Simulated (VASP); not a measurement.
Computed with RPBE GGA, VASP's PBE PAW potentials (set 64) (plane waves; VASP 6.6.1). For the first row: Numerical set-up: 520 eV cut-off, 13×13×7 Γ-centred mesh, first-order Methfessel-Paxton smearing of 0.10 eV, potentials Mg.

```csv
system,energy (eV/atom)
Mg (hcp),-1.3361
Mg atom,-0.0029
```

The atom is computed in a large box without symmetry, as a closed-shell singlet, its ground state; no zero-point energy is added.

The cohesive energy is the atom's energy less the crystal's energy per atom: -0.0029 − (-1.3361) = 1.333 eV/atom. Measured: 1.510 eV/atom at 0 K (as given by Kittel, Introduction to Solid State Physics (2005); 0 K, 1 atm; zero-point vibration energy not added).

The crystal is elemental Mg in the hcp structure.
